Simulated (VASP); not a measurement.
Level of theory: PBEsol GGA, VASP's PBE PAW potentials (set 64) (plane waves; VASP 6.6.1).

The input files of a VASP run:

KPOINTS:
```
Automatic
0
Gamma
  6 6 4
0 0 0
```

POSCAR:
```
ZrS2
1
    1.8874344359    -3.2691323615     0.0000000000
    1.8874344359     3.2691323615     0.0000000000
    0.0000000000     0.0000000000     5.8256052201
Zr S
1 2
Direct
  0.0000000000   0.0000000000   0.0000000000
  0.3333330000   0.6666670000   0.2494914822
  0.6666670000   0.3333330000   0.7505085178
```

INCAR:
```
GGA=PS   # PBEsol
ENCUT=480   # plane-wave cut-off (eV)
ISMEAR=0   # Gaussian
SYSTEM=ZrS2
EDIFF=1E-7
SIGMA=0.05
LREAL=.FALSE.
LASPH=.TRUE.
LWAVE=.FALSE.
EDIFFG=-0.01   # ionic stop
ISIF=2   # forces and stress, cell fixed
ALGO=Normal   # blocked Davidson
LCHARG=.FALSE.
NSW=30
IBRION=2   # conjugate gradients
LMAXMIX=4   # l cut-off of mixed one-centre charges
PREC=Accurate
NELM=100
```

POTCAR, in this order: Zr_sv S (PBE.64 set). Program: vasp_std.

Output

File OSZICAR:
```
       N       E                     dE             d eps       ncg     rms          rms(c)
DAV:   1     0.163260064942E+03    0.16326E+03   -0.11507E+04   768   0.129E+03
DAV:   2    -0.151720076731E+02   -0.17843E+03   -0.17644E+03  1024   0.300E+02
DAV:   3    -0.244880755424E+02   -0.93161E+01   -0.93030E+01  1384   0.659E+01
DAV:   4    -0.246834061045E+02   -0.19533E+00   -0.19527E+00  1048   0.844E+00
DAV:   5    -0.246886989188E+02   -0.52928E-02   -0.52927E-02  1256   0.112E+00    0.148E+01
DAV:   6    -0.224797858555E+02    0.22089E+01   -0.94997E+00   952   0.165E+01    0.735E+00
DAV:   7    -0.224106811862E+02    0.69105E-01   -0.60761E-01  1144   0.476E+00    0.324E+00
DAV:   8    -0.224028958351E+02    0.77854E-02   -0.85739E-02  1056   0.196E+00    0.691E-01
DAV:   9    -0.224033437823E+02   -0.44795E-03   -0.89845E-03  1104   0.702E-01    0.402E-01
DAV:  10    -0.224034875904E+02   -0.14381E-03   -0.19069E-03  1120   0.320E-01    0.135E-01
DAV:  11    -0.224034392596E+02    0.48331E-04   -0.30727E-04  1000   0.102E-01    0.428E-02
DAV:  12    -0.224034530063E+02   -0.13747E-04   -0.70719E-05   960   0.483E-02    0.221E-02
DAV:  13    -0.224034517877E+02    0.12185E-05   -0.52887E-06  1064   0.127E-02    0.105E-02
DAV:  14    -0.224034519309E+02   -0.14315E-06   -0.12042E-06  1104   0.612E-03    0.145E-03
DAV:  15    -0.224034520616E+02   -0.13073E-06   -0.23790E-07   832   0.317E-03    0.970E-04
DAV:  16    -0.224034520895E+02   -0.27919E-07   -0.30252E-08   600   0.919E-04
   1 F= -.22403452E+02 E0= -.22403452E+02  d E =-.224035E+02
       N       E                     dE             d eps       ncg     rms          rms(c)
DAV:   1    -0.224323888926E+02   -0.28937E-01   -0.26504E+00   768   0.765E+00    0.124E+00
DAV:   2    -0.224411470417E+02   -0.87581E-02   -0.10860E-01   880   0.191E+00    0.484E-01
DAV:   3    -0.224408189609E+02    0.32808E-03   -0.18440E-03  1152   0.275E-01    0.332E-01
DAV:   4    -0.224407115794E+02    0.10738E-03   -0.20391E-03   840   0.234E-01    0.575E-02
DAV:   5    -0.224406779178E+02    0.33662E-04   -0.29813E-04   848   0.103E-01    0.285E-02
DAV:   6    -0.224406744225E+02    0.34953E-05   -0.35140E-05  1064   0.323E-02    0.153E-02
DAV:   7    -0.224406748435E+02   -0.42102E-06   -0.29226E-06   944   0.102E-02    0.425E-03
DAV:   8    -0.224406748117E+02    0.31749E-07   -0.24705E-07   744   0.272E-03
   2 F= -.22440675E+02 E0= -.22440675E+02  d E =-.372227E-01
       N       E                     dE             d eps       ncg     rms          rms(c)
DAV:   1    -0.224443878216E+02   -0.37130E-02   -0.35420E+00   768   0.885E+00    0.148E+00
DAV:   2    -0.224559679976E+02   -0.11580E-01   -0.14388E-01   872   0.221E+00    0.575E-01
DAV:   3    -0.224555181530E+02    0.44984E-03   -0.24972E-03  1160   0.321E-01    0.395E-01
DAV:   4    -0.224553771489E+02    0.14100E-03   -0.28261E-03   824   0.275E-01    0.673E-02
DAV:   5    -0.224553285705E+02    0.48578E-04   -0.42465E-04   808   0.123E-01    0.339E-02
DAV:   6    -0.224553230669E+02    0.55036E-05   -0.54569E-05  1024   0.403E-02    0.193E-02
DAV:   7    -0.224553237130E+02   -0.64615E-06   -0.41169E-06   960   0.126E-02    0.545E-03
DAV:   8    -0.224553236704E+02    0.42669E-07   -0.11684E-07   680   0.212E-03
   3 F= -.22455324E+02 E0= -.22455324E+02  d E =-.518716E-01
       N       E                     dE             d eps       ncg     rms          rms(c)
DAV:   1    -0.224553171585E+02    0.65545E-05   -0.49179E-03   768   0.331E-01    0.476E-02
DAV:   2    -0.224553322894E+02   -0.15131E-04   -0.19193E-04   880   0.813E-02    0.195E-02
DAV:   3    -0.224553315115E+02    0.77796E-06   -0.34056E-06  1160   0.118E-02    0.134E-02
DAV:   4    -0.224553310912E+02    0.42030E-06   -0.28651E-06   848   0.900E-03    0.220E-03
DAV:   5    -0.224553310706E+02    0.20592E-07   -0.39835E-07   848   0.383E-03
   4 F= -.22455331E+02 E0= -.22455331E+02  d E =-.518790E-01
```

### OUTCAR
```
------------------------ aborting loop because EDIFF is reached ----------------------------------------
  FORCE on cell =-STRESS in cart. coord.  units (eV):
  Direction    XX          YY          ZZ          XY          YZ          ZX
  --------------------------------------------------------------------------------------
  Total       -2.4080538     -2.4080538     -0.0396756      0.0000000     -0.0000000     -0.0000000
  in kB      -53.6662617    -53.6662625     -0.8842168      0.0000000     -0.0000000     -0.0000000
  external PRESSURE =     -36.0722470 kB  Pullay stress =       0.0000000 kB
  volume of cell :       71.89
      direct lattice vectors                 reciprocal lattice vectors
     1.887434436 -3.269132362  0.000000000     0.264909864 -0.152945780  0.000000000
     1.887434436  3.269132362  0.000000000     0.264909864  0.152945780  0.000000000
     0.000000000  0.000000000  5.825605220     0.000000000  0.000000000  0.171655985
 POSITION                                       TOTAL-FORCE (eV/Angst)
 -----------------------------------------------------------------------------------
      0.00000     -0.00000      0.00000        -0.000000      0.000000      0.000000
      1.88743      1.08971      1.38132         0.000000      0.000000     -0.004721
      1.88743     -1.08971      4.44429        -0.000000     -0.000000      0.004721
 -----------------------------------------------------------------------------------
    total drift:                               -0.000000      0.000000      0.000000
  FREE ENERGIE OF THE ION-ELECTRON SYSTEM (eV)
  ---------------------------------------------------
  free  energy   TOTEN  =       -22.4553310706 eV

  energy  without entropy=      -22.4553310706  energy(sigma->0) =      -22.45533107

 reached required accuracy - stopping structural energy minimisation
```
(Selected blocks of OUTCAR.)

CONTCAR:
```
ZrS2
   1.00000000000000
     1.8874344358999999   -3.2691323615000001    0.0000000000000000
     1.8874344358999999    3.2691323615000001    0.0000000000000000
     0.0000000000000000    0.0000000000000000    5.8256052200999999
  Zr              S
     1     2
Direct
     0.0000000000000000    0.0000000000000000    0.0000000000000000
     0.3333330000000032    0.6666669999999968    0.2371112406622270
     0.6666669999999968    0.3333330000000032    0.7628887593377730
```

Without a dispersion term in the relaxation, distances and binding between the weakly bound layers, chains or molecules are unreliable, and so is what depends on them.

The compound is ZrS2 in the 1T layered structure. This cell was strained or had an atom moved on purpose. Symmetry was kept, so distortions that lower it aren't found.
